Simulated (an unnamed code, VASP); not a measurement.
# GeCl2 in two plane-wave programs, part 2 of 2

One calculation is typed for both programs; each brings its own data sets. How far apart do they land? Of the first pair: The structure shown is the start of the unnamed-code relaxation below; VASP solves that cell, so the two are compared at the walk's first step.

VASP 6.6.1 and the unnamed code.

So far: The starting structure; the unnamed code: relaxation, PBE; VASP: single point, PBE, start cell, pair 1.

**3. VASP: single point, PBE, start cell, pair 1 (continued)**

Level of this step: PBE; plane waves and PAW (Ge_d, Cl) (VASP).

Numbers of over 12 decimals in the logs are rounded to 6 here.

From OUTCAR (step 3):

```text
ion  position               nearest neighbor table
   1  0.967  0.000  0.342-   7 2.52   6 2.53   4 2.71   9 2.71
   2  0.366  0.333  0.342-   4 2.52   8 2.53   7 2.71   5 2.71
   3  0.667  0.667  0.342-   9 2.70   5 2.70   8 2.71   6 2.71   5 2.72   9 2.72
   4  0.853  0.222  0.393-   2 2.52   1 2.71
   5  0.226  0.556  0.393-   3 2.70   2 2.71   3 2.72
   6  0.587  0.889  0.393-   1 2.53   3 2.71
   7  0.480  0.111  0.292-   1 2.52   2 2.71
   8  0.746  0.444  0.292-   2 2.53   3 2.71
   9  0.107  0.778  0.292-   3 2.70   1 2.71   3 2.72

  LATTYP: Found a base centered orthorhombic cell.
 ALAT       =     3.9388710000
 B/A-ratio  =     5.1961518923
 C/A-ratio  =     7.4132917783

 Subroutine GETGRP returns: Found  2 space group operations
 (whereof  1 operations were pure point group operations)

The static configuration has the point symmetry C_1 .
 The point group associated with its full space group is S_2 .

 Found     20 irreducible k-points:

   k-points           NKPTS =     20   k-points in BZ     NKDIM =     20   number of bands    NBANDS=     52

   dimension x,y,z NGX =    28 NGY =   70 NGZ =  196
   dimension x,y,z NGXF=    56 NGYF=  140 NGZF=  392

   ENCUT  =  410.0 eV  30.13 Ry    5.49 a.u.   6.50 17.21 48.21*2*pi/ulx,y,z

   NELECT =      84.0000    total number of electrons

 k-points in reciprocal lattice and weights: Automatic mesh
   0.00000000  0.00000000  0.00000000       0.028
   0.16666667 -0.00000000  0.00000000       0.056
   0.16666667  0.16666667  0.00000000       0.056
   0.33333333  0.00000000  0.00000000       0.056
   0.33333333  0.33333333  0.00000000       0.056
   0.50000000  0.00000000  0.00000000       0.028
   0.50000000  0.50000000  0.00000000       0.028
   0.00000000  0.16666667  0.00000000       0.056
   0.33333333  0.16666667  0.00000000       0.056
[...]
-0.16666667  0.50000000  0.00000000       0.056
   0.00000000  0.50000000  0.00000000       0.028

 dipolmoment           0.000000      0.000000     -0.000006 electrons x Angstroem

 average (electrostatic) potential at core
       1 -83.8628       2 -83.8628       3 -83.9880       4 -99.8770       5 -99.8381
       6 -99.8909       7 -99.8770       8 -99.8909       9 -99.8381

 E-fermi :  -4.0134

 k-point     1 :       0.0000    0.0000    0.0000
  band No.  band energies     occupation
    ...
     38      -6.9165      2.00000
     39      -6.8633      2.00000
     40      -6.0310      2.00000
     41      -5.6874      2.00000
     42      -5.6562      2.00000
     43      -2.6826      0.00000
     44      -1.8016      0.00000
     45      -1.6173      0.00000
     46      -1.2754      0.00000
     47      -1.2631      0.00000
    ...

 k-point     2 :       0.1667   -0.0000    0.0000
  band No.  band energies     occupation
    ...
     38      -6.9359      2.00000
     39      -6.9143      2.00000
     40      -5.6714      2.00000
     41      -5.4809      2.00000
     42      -5.4440      2.00000
     43      -2.1958      0.00000
     44      -1.3791      0.00000
     45      -1.3517      0.00000
     46      -1.1691      0.00000
     47      -1.0215      0.00000
    ...

 k-point     3 :       0.1667    0.1667    0.0000
  band No.  band energies     occupation
    ...
     38      -6.9316      2.00000
     39      -6.9125      2.00000
     40      -5.6629      2.00000
     41      -5.5077      2.00000
     42      -5.4261      2.00000
     43      -2.1949      0.00000
     44      -1.4153      0.00000
     45      -1.3098      0.00000
     46      -1.1866      0.00000
     47      -1.0105      0.00000
    ...

  Total        1.0196374      0.2370568      0.2326281     -0.0075104     -0.0001514     -0.0143075
  in kB        1.3879637      0.3226895      0.3166610     -0.0102234     -0.0002060     -0.0194759
  external PRESSURE =       0.6757714 kB  Pullay stress =       0.0000000 kB

  energy-cutoff  :      410.00
  volume of cell :     1177.00
      direct lattice vectors                 reciprocal lattice vectors
     3.938871000  0.000000000  0.000000000     0.253879855 -0.048859194  0.000000000
     1.969435000 10.233486000  0.000000000     0.000000000  0.097718412  0.000000000
     0.000000000  0.000000000 29.200000000     0.000000000  0.000000000  0.034246575

 POSITION                                       TOTAL-FORCE (eV/Angst)
 -----------------------------------------------------------------------------------
      3.81055      0.00000     10.00000        -0.006567     -0.009251     -0.012088
      2.09776      3.41116     10.00000         0.006567      0.009251      0.012088
      3.93887      6.82232     10.00000        -0.000000      0.000000      0.000000
      3.79887      2.27411     11.47116        -0.012947      0.021521      0.099779
      1.98403      5.68527     11.47116         0.006922      0.023191      0.011201
      4.06428      9.09643     11.47116         0.001597     -0.044999      0.059560
      2.10943      1.13705      8.52885         0.012947     -0.021521     -0.099779
      3.81347      4.54822      8.52885        -0.001597      0.044999     -0.059560
      1.95484      7.95938      8.52885        -0.006922     -0.023191     -0.011201
 -----------------------------------------------------------------------------------
    total drift:                               -0.001552      0.000075     -0.000158

  FREE ENERGIE OF THE ION-ELECTRON SYSTEM (eV)
  ---------------------------------------------------
  free  energy   TOTEN  =       -31.4656583503 eV

  energy  without entropy=      -31.4656583503  energy(sigma->0) =      -31.46565835

 vacuum level on the upper side and lower side of the slab         1.617         1.617

 total charge
# of ion       s       p       d       tot
------------------------------------------
    1        1.432   0.533  10.027  11.992
    2        1.432   0.533  10.027  11.992
    3        1.441   0.499  10.021  11.961
    4        1.608   3.480   0.000   5.088
    5        1.608   3.474   0.000   5.082
    6        1.608   3.478   0.000   5.086
    7        1.608   3.480   0.000   5.088
    8        1.608   3.478   0.000   5.086
    9        1.608   3.474   0.000   5.082
--------------------------------------------------
tot         13.952  22.430  30.075  66.456

[... 3 further parts left out ...]
```

The run ends at a pressure of 0.07 GPa, with forces up to 0.10 eV/Å.

**4. Differences**

Known differences besides the potentials themselves: fixed occupations in the unnamed code, narrow Gaussian smearing in VASP; the unnamed code cuts the interaction across the vacuum, VASP repeats the sheet with a dipole correction (LDIPOL); the cutoff is 420 eV in the unnamed code and 410 eV in VASP. Total energies have different zeros and are not compared.

Forces (eV/Å; atoms numbered as in POSCAR):

```tsv
atom	unnamed code x, y, z	VASP x, y, z
Ge1	-0.006, -0.010, -0.012	-0.007, -0.009, -0.012
Ge2	0.006, 0.010, 0.012	0.007, 0.009, 0.012
Ge3	0.000, 0.000, 0.000	0.000, 0.000, 0.000
Cl4	-0.014, 0.022, 0.098	-0.013, 0.022, 0.100
Cl5	0.007, 0.023, 0.010	0.007, 0.023, 0.011
Cl6	0.002, -0.045, 0.058	0.002, -0.045, 0.060
Cl7	0.014, -0.022, -0.098	0.013, -0.022, -0.100
Cl8	-0.002, 0.045, -0.058	-0.002, 0.045, -0.060
Cl9	-0.007, -0.023, -0.010	-0.007, -0.023, -0.011
```

The forces differ by 1.0 meV/Å r.m.s., which is 2.7 % of the r.m.s. force of 0.036 eV/Å (both taken over all components). Where the cell holds vacuum, a pressure given here is an average over it and none of the material.

**5. The unnamed code: relaxation, PBE**

This run makes the geometry at which the two programs are then compared.

The structure compared here is the end of the unnamed-code relaxation.

This is the run of step 2 again, met here at its other cell.

**6. VASP: single point, PBE, relaxed cell, pair 2**

The same cell, functional and mesh now go to VASP, with its own data sets.

INCAR

```
SYSTEM = GeCl2
PREC = Accurate
ENCUT = 410
EDIFF = 1E-06
NELM = 120
ISMEAR = 0
SIGMA = 0.01
LREAL = .FALSE.
ALGO = Normal
GGA = PE
NBANDS = 52
LORBIT = 11
LWAVE = .FALSE.
LCHARG = .FALSE.
ISIF = 2
LDIPOL = .TRUE.
IDIPOL = 3
DIPOL = 0.5 0.5 0.342
LVHAR = .TRUE.
LASPH = .TRUE.
GGA_COMPAT = .FALSE.
EFERMI = MIDGAP
NELMDL = -8
KPAR = 2
```

POSCAR

```
GeCl2
1.0
    4.1403522180     -0.0711280475      0.0000000000
    1.8853800209     10.2130227595      0.0000000000
    0.0000000000      0.0000000000     29.2000000000
Ge Cl
3 6
Direct
    0.9615950411      0.9965030056      0.3449626179
    0.3717382923      0.3368303277      0.3399688890
    0.6666666667      0.6666666667      0.3424657534
    0.7899720937      0.2498388110      0.3927318769
    0.2214720664      0.5490567097      0.3887378789
    0.6248948155      0.8781023395      0.3952381728
    0.5433612396      0.0834945224      0.2921996299
    0.7084385179      0.4552309938      0.2896933340
    0.1118612669      0.7842766236      0.2961936280
```

KPOINTS

```
Automatic mesh
0
Gamma
6 6 1
0 0 0
```

The projector-augmented-wave data sets are Ge_d and Cl (PBE family, release 64).

On the command line:

```sh
> mpirun -np 2 vasp_std
```

The log of the run:

```text
[... set-up lines as in an earlier step ...]
 entering main loop
       N       E                     dE             d eps       ncg     rms          rms(c)
DAV:   1     0.698015031152E+03    0.69802E+03   -0.30200E+04  2448   0.117E+03
DAV:   2     0.122461792759E+03   -0.57555E+03   -0.56085E+03  3124   0.252E+02
DAV:   3    -0.233848991365E+02   -0.14585E+03   -0.14404E+03  2548   0.137E+02
DAV:   4    -0.325172471592E+02   -0.91323E+01   -0.90012E+01  2672   0.451E+01
[...]
DAV:  23    -0.315225527145E+02   -0.20454E-05   -0.12978E-07  1488   0.144E-03    0.178E-04
DAV:  24    -0.315225537282E+02   -0.10137E-05   -0.75241E-08  1484   0.116E-03    0.307E-04
DAV:  25    -0.315225541783E+02   -0.45008E-06   -0.30356E-08  1300   0.824E-04
   1 F= -.31522554E+02 E0= -.31522554E+02  d E =0.000000E+00
```

OUTCAR, selected parts (step 6):

```text
  Total       -0.2631015     -0.2762180     -0.2554386      0.0025674      0.0093225     -0.0061494
  in kB       -0.3403175     -0.3572835     -0.3304057      0.0033209      0.0120585     -0.0079542
  external PRESSURE =      -0.3426689 kB  Pullay stress =       0.0000000 kB

 POSITION                                       TOTAL-FORCE (eV/Angst)
 -----------------------------------------------------------------------------------
      5.86013     10.10891     10.07291        -0.000389      0.001660     -0.001462
      2.17418      3.41361      9.92709         0.000389     -0.001660      0.001462
      4.01715      6.76126     10.00000         0.000000      0.000000      0.000000
      3.74180      2.49542     11.46777        -0.001224      0.001916     -0.000077
      1.95215      5.59178     11.35115         0.000388      0.001445      0.002409
      4.24284      8.92363     11.54095        -0.000984     -0.000968      0.001992
      2.40713      0.81408      8.53223         0.001224     -0.001916      0.000077
      3.79147      4.59889      8.45905         0.000984      0.000968     -0.001992
      1.94180      8.00188      8.64885        -0.000388     -0.001445     -0.002409
 -----------------------------------------------------------------------------------
    total drift:                                0.000370     -0.000755     -0.000192

  FREE ENERGIE OF THE ION-ELECTRON SYSTEM (eV)
  ---------------------------------------------------
  free  energy   TOTEN  =       -31.5225541783 eV

  energy  without entropy=      -31.5225541783  energy(sigma->0) =      -31.52255418

[... 1 part as in an earlier step ...]

[... 2 further parts left out ...]
[key lines of the parts left out:]
E-fermi :  -4.1420
```

The run ends at a pressure of -0.03 GPa, with forces up to 0.0028 eV/Å.

**7. Comparison**

Compared:

```tsv
quantity	unnamed code	VASP	difference
gap on the k mesh (eV)	2.654	2.652	+0.001
```

The largest component of a force difference here is 2 meV/Å. A gap on the mesh is an upper bound, since the band edges may lie between its points. Where the cell holds vacuum, a pressure given here is an average over it and none of the material.

**8. Results**

| Item | Value |
| --- | --- |
| r.m.s. force difference (single point, PBE, start cell, pair 1) | 0.96 meV/Å |
| difference in gap on the k mesh (single point, PBE, relaxed cell, pair 2) | 0.0011 eV |

**Reading.** The r.m.s. force difference is 0.96 meV/Å (single point, PBE, start cell, pair 1), within the 12 meV/Å picked in this series as the mark of a large difference. Such differences can come from data sets, numerical settings and the points named under the comparisons, not from the functional's error against experiment.

[Lines on the potential files, build, host, timing and source positions are cut from VASP's logs without a mark.]

[Logs are printed without paths, hosts, clocks, repeated set-up lines and the standing remarks that a program may print on its own settings, such as how far it seeks lower states.]

[Hosts, paths, dates, database ids (printed as entryN), source tags and the programs' standing remarks are cut or masked in the printed files.]

[VASP runs that did not converge can be left out without a line of their own.]
